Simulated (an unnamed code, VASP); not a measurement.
# AlHNF (H-AlN-F chair bilayer, like faces together): VASP beside the unnamed code, part 2 of 2

Wanted: the spread between two codes on one cell, functional and k mesh.  The cell is taken from a series of runs on this material, whose earlier steps may have relaxed or scaled it; both programs get it as it stands.

VASP 6.6.1 and the unnamed code.

So far: Starting point; the unnamed code: relaxation, PBEsol with D3(BJ).

## (3) VASP: single point, PBEsol with D3(BJ)

Level of this step: PBEsol with D3(BJ); plane waves and PAW (F, N, Al, H) (VASP).

The same cell, functional, mesh and smearing now go to VASP, with its own data sets and cutoff.

Lines of VASP's logs that name or quote its potential files are left out.

INCAR

```
SYSTEM = AlHNF
PREC = Accurate
ENCUT = 520
EDIFF = 1E-06
NELM = 120
ISMEAR = -1
SIGMA = 0.05
LREAL = .FALSE.
ALGO = Normal
GGA = PS
IVDW = 12
NBANDS = 24
LORBIT = 11
LWAVE = .FALSE.
LCHARG = .FALSE.
ISIF = 2
LDIPOL = .TRUE.
IDIPOL = 3
DIPOL = 0.5 0.5 0.5
LVHAR = .TRUE.
LASPH = .TRUE.
GGA_COMPAT = .FALSE.
EFERMI = MIDGAP
NELMDL = -8
KPAR = 2
```

POSCAR

```
AlHNF
1.0
    3.1680000000      0.0000000000      0.0000000000
   -1.5840000000      2.7435680000      0.0000000000
    0.0000000000      0.0000000000     49.3800000000
F N Al H
2 2 2 2
Direct
    0.6666667274      0.3333334548      0.4070473876
    0.0000000000      0.0000000000      0.5929526124
    0.6666667274      0.3333334548      0.4329688133
    0.0000000000      0.0000000000      0.5670311867
    0.3333334548      0.6666669097      0.4459295261
    0.6666667274      0.3333334548      0.5540704739
    0.3333334548      0.6666669097      0.4767112191
    0.6666667274      0.3333334548      0.5232887809
```

KPOINTS

```
Automatic mesh
0
Gamma
12 12 1
0 0 0
```

PAW data sets: F, N, Al and H (PBE family, release 64).

Run with:

```
$ mpirun -np 2 vasp_std
```

Numbers of over 12 decimals in the logs are rounded to 6 here.

Output:

```text
[banner, memory and clock lines left out]
running    2 mpi-ranks, on    1 nodes
 distrk:  each k-point on    1 cores,    2 groups
 distr:  one band on    1 cores,    1 groups

 POSCAR found type information on POSCAR F N AlH
 POSCAR found :  4 types and       8 ions
|                                                                             |
|               ----> ADVICE to this user running VASP <----                  |
|                                                                             |
|     You enforced a specific xc type in the INCAR file but a different       |
|     [... a line on the potential file left out ...]
|     I HOPE YOU KNOW WHAT YOU ARE DOING!                                     |
|                                                                             |

 LDA part: xc-table for (Slater+PW92), standard interpolation
 POSCAR, INCAR and KPOINTS ok, starting setup
 FFT: planning ... GRIDC
 FFT: planning ... GRID_SOFT
 FFT: planning ... GRID
 WAVECAR not read
 entering main loop
       N       E                     dE             d eps       ncg     rms          rms(c)
DAV:   1     0.267195760784E+03    0.26720E+03   -0.11915E+04  1088   0.960E+02
DAV:   2     0.617534082290E+01   -0.26102E+03   -0.24672E+03  1440   0.220E+02
DAV:   3    -0.403089429119E+02   -0.46484E+02   -0.45573E+02  1240   0.104E+02
DAV:   4    -0.415820023635E+02   -0.12731E+01   -0.12686E+01  1128   0.200E+01
DAV:   5    -0.416129216153E+02   -0.30919E-01   -0.30899E-01  1256   0.271E+00
DAV:   6    -0.416138432187E+02   -0.92160E-03   -0.92146E-03  1168   0.476E-01
DAV:   7    -0.416138853038E+02   -0.42085E-04   -0.42083E-04  1256   0.883E-02
DAV:   8    -0.416138875943E+02   -0.22905E-05   -0.22904E-05  1112   0.200E-02    0.129E+01
DAV:   9    -0.384641409783E+02    0.31497E+01   -0.50910E+00  1184   0.158E+01    0.612E+00
DAV:  10    -0.379792740475E+02    0.48487E+00   -0.12084E+00  1200   0.770E+00    0.273E+00
DAV:  11    -0.379422152754E+02    0.37059E-01   -0.25475E-01  1200   0.359E+00    0.651E-01
DAV:  12    -0.379405128900E+02    0.17024E-02   -0.26988E-02  1152   0.151E+00    0.303E-01
DAV:  13    -0.379407349299E+02   -0.22204E-03   -0.53100E-03  1200   0.485E-01    0.117E-01
DAV:  14    -0.379406093282E+02    0.12560E-03   -0.81052E-04  1192   0.199E-01    0.412E-02
[...]
DAV:  19    -0.379409323811E+02   -0.51331E-04   -0.58890E-06  1168   0.181E-02    0.321E-03
DAV:  20    -0.379410056523E+02   -0.73271E-04   -0.22688E-06  1056   0.722E-03    0.161E-03
DAV:  21    -0.379410540298E+02   -0.48377E-04   -0.64634E-07   840   0.372E-03    0.102E-03
DAV:  22    -0.379410794079E+02   -0.25378E-04   -0.28499E-07   800   0.263E-03    0.497E-04
DAV:  23    -0.379410867456E+02   -0.73377E-05   -0.14806E-07   864   0.229E-03    0.327E-04
DAV:  24    -0.379410934159E+02   -0.66703E-05   -0.79740E-08   776   0.142E-03    0.260E-04
DAV:  25    -0.379410954819E+02   -0.20660E-05   -0.26352E-08   832   0.822E-04    0.139E-04
DAV:  26    -0.379410963321E+02   -0.85018E-06   -0.73542E-09   880   0.585E-04
   1 F= -.38440829E+02 E0= -.38440829E+02  d E =-.651824E-15
```

Parts of OUTCAR (step 3):

```text
ion  position               nearest neighbor table
   1  0.667  0.333  0.407-   3 1.28
   2  0.000  0.000  0.593-   4 1.28
   3  0.667  0.333  0.433-   1 1.28   5 1.94   5 1.94   5 1.94
   4  0.000  0.000  0.567-   2 1.28   6 1.94   6 1.94   6 1.94
   5  0.333  0.667  0.446-   7 1.52   3 1.94   3 1.94   3 1.94
   6  0.667  0.333  0.554-   8 1.52   4 1.94   4 1.94   4 1.94
   7  0.333  0.667  0.477-   5 1.52
   8  0.667  0.333  0.523-   6 1.52

  LATTYP: Found a hexagonal cell.
 ALAT       =     3.1680000000
 C/A-ratio  =    15.5871212121

 Subroutine GETGRP returns: Found  6 space group operations
 (whereof  6 operations were pure point group operations)

The static configuration has the point symmetry C_3v.

 Found     19 irreducible k-points:

   k-points           NKPTS =     19   k-points in BZ     NKDIM =     19   number of bands    NBANDS=     24

   dimension x,y,z NGX =    24 NGY =   24 NGZ =  378
   dimension x,y,z NGXF=    48 NGYF=   48 NGZF=  756

   ENCUT  =  520.0 eV  38.22 Ry    6.18 a.u.   5.89  5.89 91.81*2*pi/ulx,y,z

   NELECT =      32.0000    total number of electrons

 k-points in reciprocal lattice and weights: Automatic mesh
   0.00000000  0.00000000  0.00000000       0.007
   0.08333333  0.00000000  0.00000000       0.042
   0.16666667  0.00000000  0.00000000       0.042
   0.25000000  0.00000000  0.00000000       0.042
   0.33333333  0.00000000  0.00000000       0.042
   0.41666667  0.00000000  0.00000000       0.042
   0.50000000  0.00000000  0.00000000       0.021
   0.08333333  0.08333333  0.00000000       0.042
   0.16666667  0.08333333  0.00000000       0.083
[...]
0.33333333  0.25000000  0.00000000       0.083
   0.33333333  0.33333333  0.00000000       0.014

 dipolmoment           0.000000      0.000000      0.000026 electrons x Angstroem

 average (electrostatic) potential at core
       1 -85.4696       2 -85.4691       3 -73.7649       4 -73.7643       5 -82.7295
       6 -82.7284       7 -37.6693       8 -37.6679

 E-fermi :  -3.1406

 k-point     1 :       0.0000    0.0000    0.0000
  band No.  band energies     occupation
    ...
     12      -6.9204      2.00000
     13      -5.0001      2.00000
     14      -5.0001      2.00000
     15      -4.9995      2.00000
     16      -4.9995      2.00000
     17      -1.4292      0.00000
     18      -1.4169      0.00000
     19       0.7958      0.00000
     20       1.4007      0.00000
     21       1.6009      0.00000
    ...

 k-point     2 :       0.0833    0.0000    0.0000
  band No.  band energies     occupation
    ...
     12      -6.8913      2.00000
     13      -5.2166      2.00000
     14      -5.1930      2.00000
     15      -5.0427      2.00000
     16      -5.0420      2.00000
     17      -1.1604      0.00000
     18      -1.1417      0.00000
     19       0.9429      0.00000
     20       1.5479      0.00000
     21       1.7345      0.00000
    ...

 k-point     3 :       0.1667    0.0000    0.0000
  band No.  band energies     occupation
    ...
     12      -6.8825      2.00000
     13      -5.6722      2.00000
     14      -5.5441      2.00000
     15      -5.1539      2.00000
     16      -5.1532      2.00000
     17      -0.5361      0.00000
     18      -0.5044      0.00000
     19       1.2930      0.00000
     20       1.8603      0.00000
     21       2.1336      0.00000
    ...

 Edisp (eV)   -0.49973

  Total      -1.07159    -1.07159    26.60385     0.00000     0.00000     0.00000
  in kB      -4.00025    -4.00025    99.31231     0.00000     0.00000     0.00000
  external pressure =       30.44 kB  Pullay stress =        0.00 kB

  energy-cutoff  :      520.00
  volume of cell :      429.19
      direct lattice vectors                 reciprocal lattice vectors
     3.168000000  0.000000000  0.000000000     0.315656566  0.182244435  0.000000000
    -1.584000000  2.743568000  0.000000000     0.000000000  0.364488870  0.000000000
     0.000000000  0.000000000 49.380000000     0.000000000  0.000000000  0.020251114

 POSITION                                       TOTAL-FORCE (eV/Angst)
 -----------------------------------------------------------------------------------
      1.58400      0.91452     20.10000         0.000000     -0.000000     -8.756532
      0.00000      0.00000     29.28000        -0.000000      0.000000      8.757051
      1.58400      0.91452     21.38000        -0.000000      0.000000      7.507864
      0.00000      0.00000     28.00000        -0.000000      0.000000     -7.508122
     -0.00000      1.82905     22.02000        -0.000000      0.000000      0.288322
      1.58400      0.91452     27.36000        -0.000000      0.000000     -0.289105
     -0.00000      1.82905     23.54000        -0.000000     -0.000000      1.025269
      1.58400      0.91452     25.84000        -0.000000      0.000000     -1.024747
 -----------------------------------------------------------------------------------
    total drift:                               -0.000000     -0.000919      0.000155

  FREE ENERGIE OF THE ION-ELECTRON SYSTEM (eV)
  ---------------------------------------------------
  free  energy   TOTEN  =       -38.4408294811 eV

  energy  without entropy=      -38.4408294811  energy(sigma->0) =      -38.44082948

 vacuum level on the upper side and lower side of the slab         1.671         1.671

 total charge
# of ion       s       p       d       tot
------------------------------------------
    1        1.750   4.397   0.000   6.146
    2        1.750   4.397   0.000   6.146
    3        1.225   2.607   0.000   3.832
    4        1.225   2.607   0.000   3.832
    5        0.402   0.453   0.000   0.855
    6        0.402   0.453   0.000   0.855
    7        0.560   0.009   0.000   0.568
    8        0.560   0.009   0.000   0.568
--------------------------------------------------
tot          7.873  14.931   0.000  22.804

[... 3 further parts left out ...]
```

The gap is read on the k-mesh alone, so it is an upper bound where the band edges lie off the mesh. The PAW data sets were made with PBE, which is usual practice but a small mismatch for other functionals.

## (4) Differences

Known differences besides the PAW data sets themselves: the unnamed code cuts the interaction across the vacuum, VASP repeats the sheet with a dipole correction; the cutoff is 420 eV in the unnamed code and 520 eV in VASP; the unnamed code makes its cores anew for this functional, VASP keeps those of its PBE data sets. Total energies have different zeros and are not compared.

Forces (eV/Å; atoms numbered as in POSCAR):

| atom | unnamed code x, y, z | VASP x, y, z |
| --- | --- | --- |
| F1 | 0.000, 0.000, -8.069 | 0.000, 0.000, -8.757 |
| F2 | 0.000, 0.000, 8.070 | 0.000, 0.000, 8.757 |
| N3 | 0.000, 0.000, 6.837 | 0.000, 0.000, 7.508 |
| N4 | 0.000, 0.000, -6.837 | 0.000, 0.000, -7.508 |
| Al5 | 0.000, 0.000, 0.289 | 0.000, 0.000, 0.288 |
| Al6 | 0.000, 0.000, -0.290 | 0.000, 0.000, -0.289 |
| H7 | 0.000, 0.000, 1.010 | 0.000, 0.000, 1.025 |
| H8 | 0.000, 0.000, -1.009 | 0.000, 0.000, -1.025 |

The forces differ by 277 meV/Å r.m.s., which is 8.3 % of the r.m.s. force of 3.34 eV/Å (both taken over all components).

## (5) Outcome

```
r.m.s. force difference (single point, PBEsol with D3(BJ)) : 8.3 % of the r.m.s. force
```

**Reading.** The r.m.s. force difference is 8.3 % of the r.m.s. force (single point, PBEsol with D3(BJ)), beyond the 3 % picked in this series as the mark of a large difference. No further run finished for the single point, PBEsol with D3(BJ) pair, so its cause stays open. 1 further run on this material is not shown. Differences of this kind measure data sets and numerical settings, not the functional's error against experiment.

[Lines on the potential files, build, host, timing and source positions are cut from VASP's logs without a mark.]

[Logs are printed without paths, hosts, clocks, repeated set-up lines and the standing remarks that a program may print on its own settings, such as how far it seeks lower states.]

[Hosts, paths, dates, database ids (printed as entryN), source tags and the programs' standing remarks are cut or masked in the printed files.]
